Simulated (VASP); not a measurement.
```
CuI
1.0
    0.00000     3.08550     3.08550
    3.08550     0.00000     3.08550
    3.08550     3.08550     0.00000
Cu I
1 1
Cartesian
  0.00000   0.00000   0.00000
  1.54275   1.54275   1.54275
```

The base run (VASP): PBE GGA, plane waves, VASP's PBE PAW potentials (set 64). Run with 400 eV cut-off, 7×7×7 Γ-centred mesh, Gaussian smearing of 0.050 eV, potentials Cu I.

The base run took about 7 core-seconds. Costs are core time on shared hosts, one run each; read them as rough ratios.

Pressures at a finite cut-off, 400 eV in the base run, hold a Pulay part. The rows that change only ENCUT test it.

```
setting                                   cost over the base run  electronic steps  bands  pressure (GPa)
----------------------------------------  ----------------------  ----------------  -----  --------------
base run                                               reference                14     13           -1.77
ENCUT = 520, POTCAR Cu_pv I (PBE.64 set)    within a factor of 2                14     16           -2.13
ENCUT = 520                                 within a factor of 2                14     13           -1.58
ENCUT = 800                                                    …                14     13               …
```

Question: Fill in the missing entries.

Answer: 
- ENCUT = 800, cost over the base run: about 3 times
- ENCUT = 800, pressure (GPa): -1.54

Left out are runs that failed, have no time on record or changed the cell.

The compound is CuI in the zinc blende structure. The cell was not relaxed at this level.
